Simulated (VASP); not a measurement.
# ReS2 in VASP: a series of runs

The runs below take ReS2 through single point, with r2SCAN+rVV10.

Program: VASP 6.6.1. These are calculated values, not measurements. Logs are shortened: lines on timing, memory, paths and dates and some standing lists are left out, and cuts for length are marked.

**1. The cell of the first run**

The cell holds a sheet with vacuum, 24 atoms: a = 6.361 Å, b = 6.465 Å, c = 23.000 Å, α = 90.00°, β = 90.00°, γ = 61.12°.

**2. Single point, r2SCAN+rVV10**

The input, POSCAR:

```
ReS2
1.0
    6.3606915776     -0.0005175226      0.0000000000
    3.1231226447      5.6609214332      0.0000000000
    0.0000000000      0.0000000000     23.0000000000
Re S
8 16
Direct
    0.1312828998      0.1863932038      0.3624307499
    0.2546113645      0.5622931940      0.3668290918
    0.7044516741      0.1609906342      0.3640162538
    0.6814589311      0.5874703889      0.3651805462
    0.9480915363      0.5642020725      0.6331709082
    1.0714200010      0.9401020627      0.6375692501
    1.5212439697      0.5390248776      0.6348194538
    1.4982512267      0.9655046323      0.6359837462
    0.8760805467      0.7784969203      0.3129829685
    0.3400310174      0.8073806983      0.3057626404
    0.0458363432      0.9414679395      0.4236045851
    0.0106355682      0.4774582724      0.4324303218
    0.5096898241      0.9702692390      0.4162926175
    0.8391107244      0.3143529343      0.2888938738
    0.5473336913      0.4331164821      0.4402255074
    0.3752989717      0.2712327719      0.2967167864
    1.6930130767      1.1562260275      0.5837073825
    1.1568665576      1.1850273270      0.5763954149
    0.8626718834      1.3191145682      0.6942373596
    0.8274039291      0.8552624946      0.7032832136
    1.3266223541      1.3479983462      0.6870170315
    1.6553692095      0.6933787844      0.5597744926
    1.3635921764      0.8121423322      0.7111061262
    1.1920673326      0.6490369941      0.5675696782
```

The input, INCAR.step1:

```
SYSTEM = ReS2
PREC     = Accurate       ! precision mode
ENCUT    = 520            ! plane-wave cutoff, eV
ISMEAR   = 0              ! smearing method
SIGMA    = 0.01           ! smearing width, eV
LREAL    = Auto         
LASPH    = .TRUE.         ! aspherical terms in the spheres
NELM     = 80             ! most SCF steps
NBANDS   = 94             ! bands
GGA      = PE             ! functional
ALGO     = Normal         ! electronic algorithm
EDIFF    = 1E-4           ! SCF threshold, eV
LWAVE    = .TRUE.         ! write WAVECAR
LCHARG   = .FALSE.        ! write CHGCAR
LUSENCCL = .FALSE.
```

The input, INCAR.step2:

```
SYSTEM = ReS2
PREC     = Accurate       ! precision mode
ENCUT    = 520            ! plane-wave cutoff, eV
EDIFF    = 1E-7           ! SCF threshold, eV
ISMEAR   = 0              ! smearing method
SIGMA    = 0.01           ! smearing width, eV
LREAL    = Auto         
LASPH    = .TRUE.         ! aspherical terms in the spheres
NELM     = 80             ! most SCF steps
ALGO     = Normal         ! electronic algorithm
ISIF     = 2              ! what is computed and relaxed
LWAVE    = .FALSE.        ! write WAVECAR
LCHARG   = .FALSE.        ! write CHGCAR
METAGGA  = R2SCAN         ! meta-GGA
LMIXTAU  = .TRUE.       
LUSE_VDW = .TRUE.       
IVDW_NL  = 2            
BPARAM   = 11.95        
CPARAM   = 0.0093       
NBANDS   = 94             ! bands
ISTART   = 1            
LUSENCCL = .FALSE.
```

The input, KPOINTS:

```
regular mesh
0
G
  4 4 1
  0 0 0
```

Potentials or basis: VASP PAW PBE potentials, release 64 (Re, S).

Command:

```
cat potpaw_PBE.64/Re/POTCAR potpaw_PBE.64/S/POTCAR > POTCAR
cp INCAR.step1 INCAR
mpirun -np 1 vasp_std > vasp.out
cp INCAR.step2 INCAR
mpirun -np 1 vasp_std > vasp.out
```

OUTCAR:

```text
SYSTEM = ReS2
   PREC = Accurate
   ENCUT = 520
   EDIFF = 1E-7
   ISMEAR = 0
   LREAL = Auto
   LASPH = .TRUE.
   NELM = 80
   ISIF = 2
   METAGGA = R2SCAN
   IVDW_NL = 2
   BPARAM = 11.95
   ISTART = 1

 ion  position               nearest neighbor table
   1  0.131  0.186  0.362-  12 2.31  14 2.35  11 2.37  16 2.41  13 2.46  10 2.51   4 2.78   3 2.80
                             2 2.89
   2  0.255  0.562  0.367-  16 2.31  15 2.35  10 2.37  12 2.41   9 2.46  11 2.52   3 2.78   4 2.80
                             1 2.89
   3  0.704  0.161  0.364-  15 2.34  14 2.35  11 2.37  16 2.42  13 2.44   9 2.47   4 2.69   2 2.78
                             1 2.80
   4  0.681  0.587  0.365-  14 2.34  15 2.35  10 2.37  12 2.42   9 2.44  13 2.47   3 2.69   1 2.78
                             2 2.80
   5  0.948  0.564  0.633-  20 2.31  22 2.35  19 2.37  24 2.41  21 2.46  18 2.52   8 2.78   7 2.80
                             6 2.89
   6  0.071  0.940  0.638-  24 2.31  23 2.35  18 2.37  20 2.41  17 2.46  19 2.51   7 2.78   8 2.80
                             5 2.89
   7  0.521  0.539  0.635-  23 2.34  22 2.35  19 2.37  24 2.42  21 2.44  17 2.47   8 2.69   6 2.78
                             5 2.80
   8  0.498  0.966  0.636-  22 2.34  23 2.35  18 2.37  20 2.42  17 2.44  21 2.47   7 2.69   5 2.78
                             6 2.80
   9  0.876  0.778  0.313-   4 2.44   2 2.46   3 2.47
  10  0.340  0.807  0.306-   2 2.37   4 2.37   1 2.51
  11  0.046  0.941  0.424-   1 2.37   3 2.37   2 2.52
  12  0.011  0.477  0.432-   1 2.31   2 2.41   4 2.42
  13  0.510  0.970  0.416-   3 2.44   1 2.46   4 2.47
  14  0.839  0.314  0.289-   4 2.34   1 2.35   3 2.35
[... 8 lines left out ...]
  23  0.364  0.812  0.711-   7 2.34   6 2.35   8 2.35
  24  0.192  0.649  0.568-   6 2.31   5 2.41   7 2.42

  LATTYP: Found a simple monoclinic cell.
 ALAT       =     6.3606915987
 B/A-ratio  =     3.6159589949
 C/A-ratio  =     1.0164439146
 COS(beta)  =    -0.4829889842

  Lattice vectors:

 A1 = (   6.3606915776,  -0.0005175226,   0.0000000000)
 A2 = (   0.0000000000,   0.0000000000,  23.0000000000)
 A3 = (  -3.1231226447,  -5.6609214332,   0.0000000000)

Analysis of symmetry for initial positions (statically):
=====================================================================
 Subroutine PRICEL returns:
 Original cell was already a primitive cell.

 Routine SETGRP: Setting up the symmetry group for a
 simple monoclinic supercell.

 Subroutine GETGRP returns: Found  2 space group operations
 (whereof  1 operations were pure point group operations)
 out of a pool of  4 trial point group operations.

The static configuration has the point symmetry C_1 .
 The point group associated with its full space group is S_2 .

Analysis of symmetry for dynamics (positions and initial velocities):
=====================================================================
 Subroutine PRICEL returns:
 Original cell was already a primitive cell.

 Routine SETGRP: Setting up the symmetry group for a
 simple monoclinic supercell.

 Subroutine GETGRP returns: Found  2 space group operations
 (whereof  1 operations were pure point group operations)
 out of a pool of  4 trial point group operations.

The dynamic configuration has the point symmetry C_1 .
 The point group associated with its full space group is S_2 .

 Subroutine INISYM returns: Found  2 space group operations
 (whereof  1 operations are pure point group operations),
 and found     1 'primitive' translations

----------------------------------------------------------------------------------------

                                     Primitive cell

  volume of cell :     828.2068

  direct lattice vectors                    reciprocal lattice vectors
     6.360691578 -0.000517523  0.000000000     0.157208552 -0.086731744  0.000000000
     3.123122645  5.660921433  0.000000000     0.000014372  0.176641758 -0.000000000
     0.000000000  0.000000000 23.000000000    -0.000000000  0.000000000  0.043478261

  length of vectors
     6.360691599  6.465286268 23.000000000     0.179546441  0.176641759  0.043478261

  position of ions in fractional coordinates (direct lattice)
     0.131282900  0.186393204  0.362430750
     0.254611365  0.562293194  0.366829092
     0.704451674  0.160990634  0.364016254
     0.681458931  0.587470389  0.365180546
     0.948091536  0.564202073  0.633170908
     0.071420001  0.940102063  0.637569250
[... 16 lines left out ...]
     0.363592176  0.812142332  0.711106126
     0.192067333  0.649036994  0.567569678

  ion indices of the primitive-cell ions
   primitive index   ion index
                 1           1
                 2           2
                 3           3
                 4           4
                 5           5
                 6           6
[... 16 lines left out ...]
                23          23
                24          24

----------------------------------------------------------------------------------------

 KPOINTS: regular mesh

Automatic generation of k-mesh.
 Grid dimensions read from file:
 generate k-points for:    4    4    1

 Generating k-lattice:

  Cartesian coordinates                     Fractional coordinates (reciprocal lattice)
     0.039302138 -0.021682936  0.000000000     0.250000000  0.000000000  0.000000000
     0.000003593  0.044160440 -0.000000000     0.000000000  0.250000000  0.000000000
    -0.000000000  0.000000000  0.043478261     0.000000000  0.000000000  1.000000000

  Length of vectors
     0.044886610  0.044160440  0.043478261

  Shift w.r.t. Gamma in fractional coordinates (k-lattice)
     0.000000000  0.000000000  0.000000000

 Subroutine IBZKPT returns following result:
 ===========================================

 Found     10 irreducible k-points:

 Following reciprocal coordinates:
            Coordinates               Weight
  0.000000  0.000000  0.000000      1.000000
  0.250000  0.000000  0.000000      2.000000
  0.500000  0.000000  0.000000      1.000000
  0.000000  0.250000  0.000000      2.000000
  0.250000  0.250000  0.000000      2.000000
  0.500000  0.250000  0.000000      2.000000
 -0.250000  0.250000  0.000000      2.000000
  0.000000  0.500000  0.000000      1.000000
  0.250000  0.500000  0.000000      2.000000
  0.500000  0.500000  0.000000      1.000000
   k-points           NKPTS =     10   k-points in BZ     NKDIM =     10   number of bands    NBANDS=     94
   number of dos      NEDOS =    301   number of ions     NIONS =     24
   total plane-waves  NPLWV = 414720
   dimension x,y,z NGX =    48 NGY =   48 NGZ =  180
   dimension x,y,z NGXF=    96 NGYF=   96 NGZF=  360
   ions per type =               8  16
   NGX,Y,Z   is equivalent  to a cutoff of  12.55, 12.34, 13.01 a.u.
   NGXF,Y,Z  is equivalent  to a cutoff of  25.09, 24.69, 26.02 a.u.
 SYSTEM =  ReS2
   PREC   = accura    normal or accurate (medium, high low for compatibility)
   ISTART =      1    job   : 0-new  1-cont  2-samecut
   ICHARG =      0    charge: 1-file 2-atom 10-const
   ISPIN  =      1    spin polarized calculation?
   LNONCOLLINEAR =      F non collinear calculations
   LSORBIT =      F    spin-orbit coupling
   LASPH  =      T    aspherical Exc in radial PAW
   ENCUT  =  520.0 eV  38.22 Ry    6.18 a.u.  11.83 12.02 42.76*2*pi/ulx,y,z
   NELM   =     80;   NELMIN=  2; NELMDL=  0     # of ELM steps
   EDIFF  = 0.1E-06   stopping-criterion for ELM
   LREAL  =      T    real-space projection
   EDIFFG = 0.1E-05   stopping-criterion for IOM
   NSW    =      0    number of steps for IOM
   IBRION =     -1    ionic relax: 0-MD 1-quasi-New 2-CG
   NFREE  =      0    steps in history (QN), initial steepest desc. (CG)
   ISIF   =      2    stress and relaxation
   ISYM   =      2    0-nonsym 1-usesym 2-fastsym
   POTIM  = 0.5000    time-step for ionic-motion
   TEBEG  =    0.0;   TEEND  =   0.0 temperature during run
   PSTRESS=    0.0 pullay stress
   NELECT =     152.0000    total number of electrons
   NUPDOWN=      -1.0000    fix difference up-down
   EMIN   =  10.00;   EMAX   =-10.00  energy-range for DOS
   EFERMI =   0.00;   METHOD = LEGACY
   ISMEAR =     0;   SIGMA  =   0.01  broadening in eV -4-tet -1-fermi 0-gaus
   EFERMI_NEDOS =   21; number of points for ismear=-14 and -15
   IALGO  =     38    algorithm
   IMIX   =      4    mixing-type and parameters
     AMIX     =   0.40;   BMIX     =  1.00
     AMIX_MAG =   1.60;   BMIX_MAG =  1.00
  volume/ion in A,a.u.               =      34.51       232.88
  Fermi-wavevector in a.u.,A,eV,Ry     =   0.930343  1.758093 11.776361  0.865538
  Thomas-Fermi vector in A             =   2.056721
   LORBIT       =      0    0 simple, 1 ext, 2 COOP (PROOUT), +10 PAW based schemes
   METAGGA = R2SCAN    functional components
   LHFCALC =     F    Hartree Fock is set to
   AEXX    =    0.0000 exact exchange contribution
   IVDW_NL    =     2    kernel type
   BPARAM     =11.9500
   IVDW    =     0    specifies the selected vdW correction
   LEPSILON=     F    determine dielectric tensor
   LRPA    =     F    only Hartree local field effects (RPA)
 non-spin polarized calculation
 Gauss-broadening in eV      SIGMA  =   0.01
  energy-cutoff  :      520.00
  volume of cell :      828.21
 maximum number of plane-waves:     22336
   NGX = 23   NGY = 25   NGZ = 85

 number of electron     151.9999999 magnetization

 Free energy of the ion-electron system (eV)
  ---------------------------------------------------
  ext. energy  EPLUGINS =         0.00000000
  ---------------------------------------------------
  free energy    TOTEN  =      -559.34917045 eV

  energy without entropy =     -559.34917045  energy(sigma->0) =     -559.34917045

 E-fermi :  -0.0862     XC(G=0):  -6.3222

 val. band max:       -0.1391585625   @ k =   0.0000   0.0000   0.0000
 cond. band min:       1.3598943555   @ k =   0.0000   0.0000   0.0000
 fundamental gap:      1.4990529180
 Fermi energy:        -0.0861804330

 k-point     1 :       0.0000    0.0000    0.0000
  band No.  band energies     occupation
      1     -15.6807      2.00000
      2     -15.6020      2.00000
      3     -14.2665      2.00000
      4     -14.1456      2.00000
      5     -13.8139      2.00000
      6     -13.7853      2.00000
[... 899 lines left out ...]
     87       2.5491      0.00000
     88       2.5783      0.00000
 [bands above 88 left out]

------------------------ aborting loop because EDIFF is reached ----------------------------------------

  FORCE on cell =-STRESS in cart. coord.  units (eV):
  Direction    XX          YY          ZZ          XY          YZ          ZX
  --------------------------------------------------------------------------------------
  -------------------------------------------------------------------------------------
  Total        2.6742593      2.6701225      2.1903328     -0.0370316     -0.0243784     -0.0072468
  in kB        5.1733909      5.1653884      4.2372285     -0.0716382     -0.0471604     -0.0140190
  external PRESSURE =       4.8586693 kB  Pullay stress =       0.0000000 kB

 VOLUME and BASIS-vectors are now :
 -----------------------------------------------------------------------------
  energy-cutoff  :      520.00
  volume of cell :      828.21
      direct lattice vectors                 reciprocal lattice vectors
     6.360691578 -0.000517523  0.000000000     0.157208552 -0.086731744  0.000000000
     3.123122645  5.660921433  0.000000000     0.000014372  0.176641758 -0.000000000
     0.000000000  0.000000000 23.000000000    -0.000000000  0.000000000  0.043478261

 POSITION                                       TOTAL-FORCE (eV/Angst)
 -----------------------------------------------------------------------------------
      1.41718      1.05509      8.33591         0.037009     -0.039381     -0.036510
      3.37561      3.18297      8.43707        -0.036677      0.038777      0.028688
      4.98359      0.91099      8.37237        -0.022624     -0.061449     -0.019494
      6.16929      3.32527      8.39915         0.026843      0.064399      0.014156
      7.79259      3.19341     14.56293         0.036677     -0.038777     -0.028688
      3.39033      5.32181     14.66409        -0.037009      0.039381      0.036510
[... 16 lines left out ...]
      4.84912      4.59729     16.35544        -0.002469      0.002178      0.159514
      3.24870      3.67405     13.05410        -0.004090     -0.035716     -0.115358
 -----------------------------------------------------------------------------------
    total drift:                               -0.000028      0.000019     -0.000074

  FREE ENERGIE OF THE ION-ELECTRON SYSTEM (eV)
  ---------------------------------------------------
  free  energy   TOTEN  =      -559.3491704531 eV

  energy  without entropy=     -559.3491704531  energy(sigma->0) =     -559.34917045
```

Wall time 17 min (1 × NVIDIA H100 80GB with 1 thread of AMD EPYC 7R13 (Zen 3), shared host); peak memory 2 GiB.

Results:

```yaml
Free_energy: -559.3492 eV
Largest_force: 0.160 eV/Å
Band_gap_on_the_k_mesh: 1.50 eV
```

Forces on the atoms (eV/Å):
```
Re   0.037 -0.039 -0.037
Re  -0.037  0.039  0.029
Re  -0.023 -0.061 -0.019
Re   0.027  0.064  0.014
Re   0.037 -0.039 -0.029
Re  -0.037  0.039  0.037
Re  -0.027 -0.064 -0.014
Re   0.023  0.061  0.019
S    0.006  0.013 -0.048
S   -0.002  0.058 -0.077
S    0.004 -0.059  0.077
S    0.004  0.036  0.115
S   -0.005 -0.013  0.053
S    0.002 -0.002 -0.160
S   -0.004 -0.005  0.156
S   -0.003 -0.040 -0.115
S    0.005  0.013 -0.053
S   -0.004  0.059 -0.077
S    0.002 -0.058  0.077
S    0.003  0.040  0.115
S   -0.006 -0.013  0.048
S    0.004  0.005 -0.156
S   -0.002  0.002  0.160
S   -0.004 -0.036 -0.115
```

Levels at points of the mesh, in eV from the valence-band top:
```csv
k point,band 72,band 73,band 74,band 75,band 76,band 77,band 78,band 79,band 80,band 81
"(0.00, 0.00, 0.00)",-0.38,-0.38,-0.25,-0.06,0.00,1.50,1.57,2.18,2.18,2.25
"(0.50, 0.00, 0.00)",-0.65,-0.53,-0.43,-0.43,-0.32,1.76,1.89,2.13,2.14,2.19
"(0.00, 0.50, 0.00)",-0.48,-0.39,-0.28,-0.16,-0.12,1.84,1.89,2.05,2.15,2.15
"(0.50, 0.50, 0.00)",-0.59,-0.55,-0.45,-0.36,-0.35,1.82,1.85,2.00,2.00,2.08
```

Caveat: the PAW data sets were made with another functional, which shifts forces and pressure a little; spin-orbit coupling is left out, which moves the levels of the heavy elements.

(Continued in part 2 of 2.)
